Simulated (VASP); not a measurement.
# MoPbO4 (Wulfenite) with r2SCAN: from relaxation to properties, part 4 of 6

What structure does MoPbO4 (Wulfenite) take at this level, and what are its properties? The start is a cell from a database of measured crystal structures.

VASP 6.6.1; r2SCAN; plane waves and PAW (Mo_sv, Pb_d, O).

So far, gap on the k-mesh (eV): step 2 (relaxing cell and atoms (r2SCAN)) 3.03; step 5 (density of states (r2SCAN)) 3.00.

## 6. Volume scan with r2SCAN

An equation of state needs energies on both sides of the minimum, all on one mesh and cutoff.

The input, INCAR:

```
SYSTEM = MoPbO4
PREC = Accurate
ENCUT = 520
EDIFF = 1E-06
NELM = 100
ISMEAR = 0
SIGMA = 0.05
LREAL = .FALSE.
ALGO = Normal
METAGGA = R2SCAN
LASPH = .TRUE.
NBANDS = 64
LORBIT = 11
LWAVE = .FALSE.
LCHARG = .FALSE.
KPAR = 8
ISIF = 2
```

The input, POSCAR:

```
MoPbO4
1.0
   -5.3488941774      0.0000001763      0.0000000000
    0.0000001763      5.3488941774      0.0000000000
    2.6744470005     -2.6744471769     -5.8992766785
Mo Pb O
2 2 8
Direct
    0.2500000000      0.7500000000      0.5000000000
    0.5000000000      0.5000000000      0.0000000000
    0.7500000000      0.2500000000      0.5000000000
    0.0000000000      0.0000000000      0.0000000000
    0.0980780785      0.6926512523      0.6631962779
    0.4426512523      0.8151181994      0.1631962779
    0.5651181994      0.9705450256      0.6631962779
    0.7205450256      0.3480780785      0.1631962779
    0.6519219215      0.5573487477      0.8368037221
    0.3073487477      0.4348818006      0.3368037221
    0.1848818006      0.2794549744      0.8368037221
    0.0294549744      0.9019219215      0.3368037221
```

The input, KPOINTS:

```
Automatic mesh
0
Gamma
5 5 5
0 0 0
```

PAW data sets: Mo_sv, Pb_d and O (PBE family, release 64).

Started as:

```sh
$ mpirun -np 8 vasp_std
```

Output:

```text
[... set-up lines as in an earlier step ...]
 entering main loop
       N       E                     dE             d eps       ncg     rms          rms(c)
DAV:   1     0.136957005958E+04    0.13696E+04   -0.54787E+04  2712   0.186E+03
DAV:   2    -0.536162529907E+02   -0.14232E+04   -0.13532E+04  2976   0.558E+02
DAV:   3    -0.277459655254E+03   -0.22384E+03   -0.21607E+03  3320   0.232E+02
DAV:   4    -0.291260100626E+03   -0.13800E+02   -0.13727E+02  3712   0.613E+01
DAV:   5    -0.291617878791E+03   -0.35778E+00   -0.35707E+00  3544   0.956E+00    0.102E+02
DAV:   6    -0.235908842603E+03    0.55709E+02   -0.90383E+01  3648   0.594E+01    0.106E+01
DAV:   7    -0.236161467667E+03   -0.25263E+00   -0.16896E+01  3088   0.219E+01    0.196E+01
DAV:   8    -0.235927557655E+03    0.23391E+00   -0.14805E+00  3568   0.756E+00    0.641E+00
DAV:   9    -0.235984880438E+03   -0.57323E-01   -0.22074E-01  3136   0.294E+00    0.201E+00
DAV:  10    -0.235982846065E+03    0.20344E-02   -0.20368E-02  3864   0.923E-01    0.267E-01
DAV:  11    -0.235984353351E+03   -0.15073E-02   -0.29783E-03  3856   0.361E-01    0.191E-01
DAV:  12    -0.235984420633E+03   -0.67282E-04   -0.48911E-04  3520   0.131E-01    0.976E-02
DAV:  13    -0.235984406798E+03    0.13835E-04   -0.62081E-05  3784   0.483E-02    0.121E-02
DAV:  14    -0.235984407833E+03   -0.10353E-05   -0.60935E-06  2968   0.129E-02    0.238E-03
DAV:  15    -0.235984408085E+03   -0.25164E-06   -0.72734E-07  1784   0.529E-03
   1 F= -.23598441E+03 E0= -.23598441E+03  d E =-.114200E-32
```

Wall time 2.4 min (8 MPI ranks of Intel Xeon Platinum 8488C (Sapphire Rapids), shared host); peak memory 3.6 GiB; 19 min of CPU time.

Parts of OUTCAR (step 6):

```text
   ENCUT  =  520.0 eV  38.22 Ry    6.18 a.u.   9.95  9.95 13.03*2*pi/ulx,y,z

   NELECT =     104.0000    total number of electrons

 E-fermi :   4.5714

 k-point     1 :       0.0000    0.0000    0.0000
  band No.  band energies     occupation
    ...
     48       2.5886      2.00000
     49       2.9818      2.00000
     50       2.9818      2.00000
     51       3.0185      2.00000
     52       3.3650      2.00000
     53       7.4342      0.00000
     54       7.8897      0.00000
     55       8.2102      0.00000
     56       8.4967      0.00000
     57       9.7599      0.00000
    ...

  Total       12.2984834     12.2984834     11.5892290      0.0000003      0.0000000      0.0000000
  in kB      116.7442136    116.7442136    110.0115667      0.0000029      0.0000000      0.0000000
  external PRESSURE =     114.4999980 kB  Pullay stress =       0.0000000 kB

 POSITION                                       TOTAL-FORCE (eV/Angst)
 -----------------------------------------------------------------------------------
      0.00000      2.67445     -2.94964        -0.000000     -0.000000      0.000000
     -2.67445      2.67445      0.00000        -0.000000     -0.000000      0.000000
     -2.67445      0.00000     -2.94964        -0.000000     -0.000000      0.000000
      0.00000      0.00000      0.00000        -0.000000     -0.000000      0.000000
      1.24907      1.93123     -3.91238         1.057655     -0.665510     -0.865906
     -1.93123      3.92352     -0.96274         0.665510      1.057655     -0.865906
     -1.24907      3.41766     -3.91238        -1.057655      0.665510     -0.865906
     -3.41766      1.42537     -0.96274        -0.665510     -1.057655     -0.865906
     -1.24907      0.74321     -4.93654        -1.057655      0.665510      0.865906
     -0.74321      1.42537     -1.98690        -0.665510     -1.057655      0.865906
      1.24907     -0.74321     -4.93654         1.057655     -0.665510      0.865906
      0.74321      3.92352     -1.98690         0.665510      1.057655      0.865906
 -----------------------------------------------------------------------------------
    total drift:                               -0.000000     -0.000000      0.000000

  FREE ENERGIE OF THE ION-ELECTRON SYSTEM (eV)
  ---------------------------------------------------
  free  energy   TOTEN  =      -235.9844080848 eV

  energy  without entropy=     -235.9844080848  energy(sigma->0) =     -235.98440808

[... 5 parts as in an earlier step ...]

[... 11 further parts left out ...]
```

The scan keeps the cell's shape and the fractional positions fixed.

Numbers from this step:

```
bands                          : 64
irreducible k-points           : 21
free energy (TOTEN)            : -235.9844 eV
Fermi energy                   : 4.571 eV
pressure                       : 11.45 GPa
valence top at k               : -0.4, 0.4, 0
conduction bottom at k         : -0.4, 0, 0.2
least direct gap at k          : -0.4, 0, 0.2
gap on the k-mesh              : 3.032 eV
least direct gap on the k-mesh : 3.248 eV
```

Force by atom:

```
atom  x (eV/Å)  y (eV/Å)  z (eV/Å)  size
 Mo1      0.00      0.00      0.00  0.00
 Mo2      0.00      0.00      0.00  0.00
 Pb3      0.00      0.00      0.00  0.00
 Pb4      0.00      0.00      0.00  0.00
  O5      1.06     -0.67     -0.87  1.52
  O6      0.67      1.06     -0.87  1.52
  O7     -1.06      0.67     -0.87  1.52
  O8     -0.67     -1.06     -0.87  1.52
  O9     -1.06      0.67      0.87  1.52
 O10     -0.67     -1.06      0.87  1.52
 O11      1.06     -0.67      0.87  1.52
 O12      0.67      1.06      0.87  1.52
```

The pressure here is 11.45 GPa.

## 7. Volume scan with r2SCAN (run 2)

INCAR is that of step 6.

Edit POSCAR of step 6 so:

```diff
@@ -2,5 +2,5 @@
 1.0
-   -5.3488941774      0.0000001763      0.0000000000
-    0.0000001763      5.3488941774      0.0000000000
-    2.6744470005     -2.6744471769     -5.8992766785
+   -5.3865636873      0.0000001776      0.0000000000
+    0.0000001776      5.3865636873      0.0000000000
+    2.6932817549     -2.6932819325     -5.9408222493
 Mo Pb O
```

KPOINTS is that of step 6.

Started as:

```sh
$ mpirun -np 8 vasp_std
```

Output:

```text
[... set-up lines as in an earlier step ...]
 entering main loop
       N       E                     dE             d eps       ncg     rms          rms(c)
DAV:   1     0.136421509686E+04    0.13642E+04   -0.54819E+04  2688   0.184E+03
DAV:   2    -0.573177381387E+02   -0.14215E+04   -0.13533E+04  2984   0.554E+02
DAV:   3    -0.278688012145E+03   -0.22137E+03   -0.21462E+03  3320   0.231E+02
DAV:   4    -0.291768776549E+03   -0.13081E+02   -0.13010E+02  3688   0.598E+01
DAV:   5    -0.292139173743E+03   -0.37040E+00   -0.36953E+00  3520   0.951E+00    0.979E+01
DAV:   6    -0.236235200735E+03    0.55904E+02   -0.92840E+01  3664   0.592E+01    0.107E+01
DAV:   7    -0.236415908119E+03   -0.18071E+00   -0.17975E+01  3080   0.224E+01    0.189E+01
DAV:   8    -0.236134583431E+03    0.28132E+00   -0.16499E+00  3640   0.789E+00    0.605E+00
DAV:   9    -0.236198878475E+03   -0.64295E-01   -0.24554E-01  3040   0.302E+00    0.201E+00
DAV:  10    -0.236196473530E+03    0.24049E-02   -0.23565E-02  3864   0.100E+00    0.293E-01
DAV:  11    -0.236198124967E+03   -0.16514E-02   -0.32566E-03  3728   0.379E-01    0.179E-01
DAV:  12    -0.236198187982E+03   -0.63015E-04   -0.51899E-04  3512   0.136E-01    0.860E-02
DAV:  13    -0.236198171916E+03    0.16066E-04   -0.67784E-05  3832   0.499E-02    0.109E-02
DAV:  14    -0.236198172959E+03   -0.10432E-05   -0.69902E-06  2976   0.135E-02    0.244E-03
DAV:  15    -0.236198173250E+03   -0.29091E-06   -0.70468E-07  1792   0.525E-03
   1 F= -.23619817E+03 E0= -.23619817E+03  d E =-.383694E-22
```

Wall time 2.2 min (8 MPI ranks); peak memory 3.6 GiB.

OUTCAR, selected parts (step 7):

```text
   ENCUT  =  520.0 eV  38.22 Ry    6.18 a.u.  10.02 10.02 13.12*2*pi/ulx,y,z

   NELECT =     104.0000    total number of electrons

 E-fermi :   4.1924

 k-point     1 :       0.0000    0.0000    0.0000
  band No.  band energies     occupation
    ...
     48       2.3978      2.00000
     49       2.7874      2.00000
     50       2.7879      2.00000
     51       2.7879      2.00000
     52       3.0594      2.00000
     53       7.1371      0.00000
     54       7.5738      0.00000
     55       7.8827      0.00000
     56       8.1420      0.00000
     57       9.4038      0.00000
    ...

  Total        7.9285983      7.9285983      7.4957144      0.0000004      0.0000000     -0.0000000
  in kB       73.6947994     73.6947994     69.6712268      0.0000038      0.0000000     -0.0000000
  external PRESSURE =      72.3536085 kB  Pullay stress =       0.0000000 kB

 POSITION                                       TOTAL-FORCE (eV/Angst)
 -----------------------------------------------------------------------------------
      0.00000      2.69328     -2.97041         0.000000      0.000000      0.000000
     -2.69328      2.69328      0.00000         0.000000      0.000000      0.000000
     -2.69328      0.00000     -2.97041         0.000000      0.000000      0.000000
      0.00000      0.00000      0.00000         0.000000      0.000000      0.000000
      1.25787      1.94484     -3.93993         0.678810     -0.428909     -0.556444
     -1.94484      3.95115     -0.96952         0.428909      0.678810     -0.556444
     -1.25787      3.44173     -3.93993        -0.678810      0.428909     -0.556444
     -3.44173      1.43541     -0.96952        -0.428909     -0.678810     -0.556444
     -1.25787      0.74845     -4.97130        -0.678810      0.428909      0.556444
     -0.74845      1.43541     -2.00089        -0.428909     -0.678810      0.556444
      1.25787     -0.74845     -4.97130         0.678810     -0.428909      0.556444
      0.74845      3.95115     -2.00089         0.428909      0.678810      0.556444
 -----------------------------------------------------------------------------------
    total drift:                               -0.000000      0.000000      0.000000

  FREE ENERGIE OF THE ION-ELECTRON SYSTEM (eV)
  ---------------------------------------------------
  free  energy   TOTEN  =      -236.1981732502 eV

  energy  without entropy=     -236.1981732502  energy(sigma->0) =     -236.19817325

[... 4 parts as in an earlier step ...]

[... 12 further parts left out ...]
```

Numbers from this step:

```yaml
free_energy_toten: -236.1982 eV
fermi_energy: 4.192 eV
pressure: 7.235 GPa
gap_on_the_k_mesh: 3.034 eV
least_direct_gap_on_the_k_mesh: 3.230 eV
```

Force by atom:

```
atom  x (eV/Å)  y (eV/Å)  z (eV/Å)   size
 Mo1     0.000     0.000     0.000  0.000
 Mo2     0.000     0.000     0.000  0.000
 Pb3     0.000     0.000     0.000  0.000
 Pb4     0.000     0.000     0.000  0.000
  O5     0.679    -0.429    -0.556  0.977
  O6     0.429     0.679    -0.556  0.977
  O7    -0.679     0.429    -0.556  0.977
  O8    -0.429    -0.679    -0.556  0.977
  O9    -0.679     0.429     0.556  0.977
 O10    -0.429    -0.679     0.556  0.977
 O11     0.679    -0.429     0.556  0.977
 O12     0.429     0.679     0.556  0.977
```

The pressure falls from 11.45 to 7.24 GPa.

The run ends at a pressure of 7.24 GPa, with forces up to 0.98 eV/Å.

## 8. Volume scan with r2SCAN (run 3)

INCAR is that of step 7.

Edit POSCAR of step 7 so:

```diff
@@ -2,5 +2,5 @@
 1.0
-   -5.3865636873      0.0000001776      0.0000000000
-    0.0000001776      5.3865636873      0.0000000000
-    2.6932817549     -2.6932819325     -5.9408222493
+   -5.4237135764      0.0000001788      0.0000000000
+    0.0000001788      5.4237135764      0.0000000000
+    2.7118566988     -2.7118568776     -5.9817947320
 Mo Pb O
```

KPOINTS is that of step 7.

Started as:

```sh
$ mpirun -np 8 vasp_std
```

Output:

```text
[... set-up lines as in an earlier step ...]
 entering main loop
       N       E                     dE             d eps       ncg     rms          rms(c)
DAV:   1     0.133467868756E+04    0.13347E+04   -0.54839E+04  2712   0.183E+03
DAV:   2    -0.615678346442E+02   -0.13962E+04   -0.13294E+04  2984   0.548E+02
DAV:   3    -0.279021899843E+03   -0.21745E+03   -0.21073E+03  3288   0.228E+02
DAV:   4    -0.292199515619E+03   -0.13178E+02   -0.13099E+02  3648   0.597E+01
[...]
DAV:  12    -0.236321920765E+03   -0.72422E-04   -0.57965E-04  3512   0.143E-01    0.796E-02
DAV:  13    -0.236321897597E+03    0.23168E-04   -0.76904E-05  3728   0.530E-02    0.134E-02
DAV:  14    -0.236321898252E+03   -0.65512E-06   -0.88913E-06  3312   0.151E-02
   1 F= -.23632190E+03 E0= -.23632190E+03  d E =-.149407E-20
```

Elapsed: 2.6 min, on 8 MPI ranks; peak memory 3.6 GiB; 21 min of CPU time.

OUTCAR, selected parts (step 8):

```text
  Total        3.8389038      3.8389038      3.6655683      0.0000005     -0.0000000     -0.0000000
  in kB       34.9536723     34.9536723     33.3754322      0.0000049     -0.0000000     -0.0000000
  external PRESSURE =      34.4275923 kB  Pullay stress =       0.0000000 kB

 POSITION                                       TOTAL-FORCE (eV/Angst)
 -----------------------------------------------------------------------------------
      0.00000      2.71186     -2.99090        -0.000000     -0.000000     -0.000000
     -2.71186      2.71186      0.00000        -0.000000     -0.000000     -0.000000
     -2.71186      0.00000     -2.99090        -0.000000     -0.000000     -0.000000
      0.00000      0.00000      0.00000        -0.000000     -0.000000     -0.000000
      1.26655      1.95825     -3.96710         0.326663     -0.209268     -0.268926
     -1.95825      3.97840     -0.97621         0.209268      0.326663     -0.268926
     -1.26655      3.46546     -3.96710        -0.326663      0.209268     -0.268926
     -3.46546      1.44531     -0.97621        -0.209268     -0.326663     -0.268926
     -1.26655      0.75361     -5.00559        -0.326663      0.209268      0.268926
     -0.75361      1.44531     -2.01469        -0.209268     -0.326663      0.268926
      1.26655     -0.75361     -5.00559         0.326663     -0.209268      0.268926
      0.75361      3.97840     -2.01469         0.209268      0.326663      0.268926
 -----------------------------------------------------------------------------------
    total drift:                               -0.000000     -0.000000      0.000000

  FREE ENERGIE OF THE ION-ELECTRON SYSTEM (eV)
  ---------------------------------------------------
  free  energy   TOTEN  =      -236.3218982523 eV

  energy  without entropy=     -236.3218982523  energy(sigma->0) =     -236.32189825

[... 1 part as in an earlier step ...]

[... 2 further parts left out ...]
[key lines of the parts left out:]
E-fermi :   3.8956
```

The pressure falls from 7.24 to 3.44 GPa.

The run ends at a pressure of 3.44 GPa, with forces up to 0.47 eV/Å.

## 9. Volume scan with r2SCAN (run 4)

INCAR is that of step 8.

Edit POSCAR of step 8 so:

```diff
@@ -2,5 +2,5 @@
 1.0
-   -5.4237135764      0.0000001788      0.0000000000
-    0.0000001788      5.4237135764      0.0000000000
-    2.7118566988     -2.7118568776     -5.9817947320
+   -5.4603614014      0.0000001800      0.0000000000
+    0.0000001800      5.4603614014      0.0000000000
+    2.7301806107     -2.7301807907     -6.0222134900
 Mo Pb O
```

KPOINTS is that of step 8.

Started as:

```sh
$ mpirun -np 8 vasp_std
```

Output:

```text
[... set-up lines as in an earlier step ...]
 entering main loop
       N       E                     dE             d eps       ncg     rms          rms(c)
[... 1 cycle as in an earlier step ...]
DAV:   2    -0.663978830753E+02   -0.13758E+04   -0.13114E+04  2968   0.539E+02
DAV:   3    -0.280115112900E+03   -0.21372E+03   -0.20702E+03  3368   0.225E+02
DAV:   4    -0.292548786386E+03   -0.12434E+02   -0.12356E+02  3608   0.585E+01
DAV:   5    -0.292942046702E+03   -0.39326E+00   -0.39239E+00  3656   0.951E+00    0.906E+01
[...]
DAV:  12    -0.236364795372E+03   -0.81988E-04   -0.59357E-04  3512   0.146E-01    0.561E-02
DAV:  13    -0.236364773935E+03    0.21437E-04   -0.70969E-05  3904   0.498E-02    0.118E-02
DAV:  14    -0.236364774656E+03   -0.72060E-06   -0.86033E-06  3112   0.148E-02
   1 F= -.23636477E+03 E0= -.23636477E+03  d E =-.525687E-14
```

Elapsed: 2 min, on 8 MPI ranks; peak memory 3.8 GiB; 16 min of CPU time.

Parts of OUTCAR (step 9):

```text
  Total        0.0007047      0.0007047      0.0765796      0.0000007     -0.0000000      0.0000000
  in kB        0.0062879      0.0062879      0.6833210      0.0000061     -0.0000000      0.0000000
  external PRESSURE =       0.2319656 kB  Pullay stress =       0.0000000 kB

 POSITION                                       TOTAL-FORCE (eV/Angst)
 -----------------------------------------------------------------------------------
      0.00000      2.73018     -3.01111         0.000000      0.000000     -0.000000
     -2.73018      2.73018      0.00000         0.000000      0.000000     -0.000000
     -2.73018      0.00000     -3.01111         0.000000      0.000000     -0.000000
      0.00000      0.00000      0.00000         0.000000      0.000000     -0.000000
      1.27510      1.97148     -3.99391        -0.001388     -0.005100     -0.001460
     -1.97148      4.00528     -0.98280         0.005100     -0.001388     -0.001460
     -1.27510      3.48888     -3.99391         0.001388      0.005100     -0.001460
     -3.48888      1.45508     -0.98280        -0.005100      0.001388     -0.001460
     -1.27510      0.75870     -5.03941         0.001388      0.005100      0.001460
     -0.75870      1.45508     -2.02830        -0.005100      0.001388      0.001460
      1.27510     -0.75870     -5.03941        -0.001388     -0.005100      0.001460
      0.75870      4.00528     -2.02830         0.005100     -0.001388      0.001460
 -----------------------------------------------------------------------------------
    total drift:                               -0.000000     -0.000000      0.000000

  FREE ENERGIE OF THE ION-ELECTRON SYSTEM (eV)
  ---------------------------------------------------
  free  energy   TOTEN  =      -236.3647746557 eV

  energy  without entropy=     -236.3647746557  energy(sigma->0) =     -236.36477466

[... 2 parts as in an earlier step ...]

[... 1 further part left out ...]
[key lines of the parts left out:]
E-fermi :   3.5617
```

The pressure falls from 3.44 to 0.02 GPa.

The run ends at a pressure of 0.02 GPa, with forces up to 0.0055 eV/Å.

(Continued in part 5 of 6.)

[Lines on the potential files, build, host, timing and source positions are cut from VASP's logs without a mark.]

[Logs are printed without paths, hosts, clocks, repeated set-up lines and the standing remarks that a program may print on its own settings, such as how far it seeks lower states.]

[Hosts, paths, dates, database ids (printed as entryN), source tags and the programs' standing remarks are cut or masked in the printed files.]

[A measured line is paired with the nearest computed mode of its activity, which favours agreement.]

[In band tables of VASP the shares of atoms and orbitals are scaled to a sum of 1 inside the atoms' spheres.]
